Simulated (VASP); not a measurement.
OSZICAR of a VASP run on ZrN (rock salt):

**OSZICAR**
```
       N       E                     dE             d eps       ncg     rms          rms(c)
DAV:   1     0.128873196441E+03    0.12887E+03   -0.94635E+03  1728   0.140E+03
DAV:   2    -0.167105495731E+02   -0.14558E+03   -0.13879E+03  2096   0.365E+02
DAV:   3    -0.235166465864E+02   -0.68061E+01   -0.67288E+01  2348   0.773E+01
DAV:   4    -0.238266846633E+02   -0.31004E+00   -0.30986E+00  2404   0.144E+01
DAV:   5    -0.238314049378E+02   -0.47203E-02   -0.47190E-02  2312   0.178E+00    0.198E+01
DAV:   6    -0.204581790608E+02    0.33732E+01   -0.18476E+01  2112   0.332E+01    0.823E+00
DAV:   7    -0.203618855269E+02    0.96294E-01   -0.13009E+00  2196   0.890E+00    0.554E+00
DAV:   8    -0.203447488490E+02    0.17137E-01   -0.27700E-01  2016   0.455E+00    0.988E-01
DAV:   9    -0.203360462682E+02    0.87026E-02   -0.83016E-02  2164   0.179E+00    0.461E-01
DAV:  10    -0.203353179178E+02    0.72835E-03   -0.60819E-03  2036   0.818E-01    0.202E-01
DAV:  11    -0.203352959798E+02    0.21938E-04   -0.49070E-04  2060   0.232E-01    0.296E-02
DAV:  12    -0.203352924978E+02    0.34820E-05   -0.87124E-06  2356   0.323E-02    0.108E-02
DAV:  13    -0.203352924165E+02    0.81291E-07   -0.49481E-07  1176   0.736E-03
   1 F= -.20335292E+02 E0= -.20335571E+02  d E =0.835144E-03
```

### Question
Which electronic solver shows in the log?

### Answer
It is blocked Davidson (ALGO = Normal, or the opening steps of other solvers). The INCAR had ALGO = Normal.

### Question
Can the final energy be trusted as converged?

### Answer
Self-consistency was reached. It stopped with EDIFF = 1E-6, NELM = 100 (PBE GGA, plane waves, VASP's PBE PAW potentials (set 64)).

The compound is ZrN in the rock salt structure. The cell was not relaxed at this level. The electron count is odd and the run is not spin-polarised, which forces a metal.
